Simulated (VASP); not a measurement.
Here is the system:

```
Bi
1.0
    3.66967    -2.14710    -0.08704
    3.66967     2.14710    -0.08704
    2.49710     0.00000     3.44217
Bi
2
Direct
  0.25324   0.25324   0.25324
  0.74676   0.74676   0.74676
```

All values below come from PBE GGA, VASP's PBE PAW potentials (set 64) (plane waves; VASP 6.6.1). Numerical set-up: 500 eV cut-off, 10×10×10 Γ-centred mesh, first-order Methfessel-Paxton smearing of 0.10 eV, potentials Bi_d.

Energy and stress use the plane-wave basis of the starting cell.

The ions, cell shape and volume at an external pressure of 30.0 GPa are relaxed. What does this cell relax into?

```
Bi
1.0
    3.57500    -2.10006    -0.08988
    3.57500     2.10006    -0.08988
    2.42812     0.00000     3.36202
Bi
2
Direct
  0.25003   0.25003   0.25003
  0.74997   0.74997   0.74997
```
Space group R-3m (166), at a tolerance of 0.03 Å.

How do energy and volume change from the first to the last step?

The energy (σ→0) changes by +286.9 meV/atom and the volume by -6.8 %, in 11 ionic steps.

The run starts from Bi in the A7 structure. At 30 GPa the pairing of its layers is gone (coordinate 0.250), which leaves a slightly distorted simple cubic lattice. This phase is hypothetical at that pressure, where real bismuth is body-centred cubic. This run relaxes it under an external pressure of 30 GPa. Symmetry was kept, so distortions that lower it aren't found.
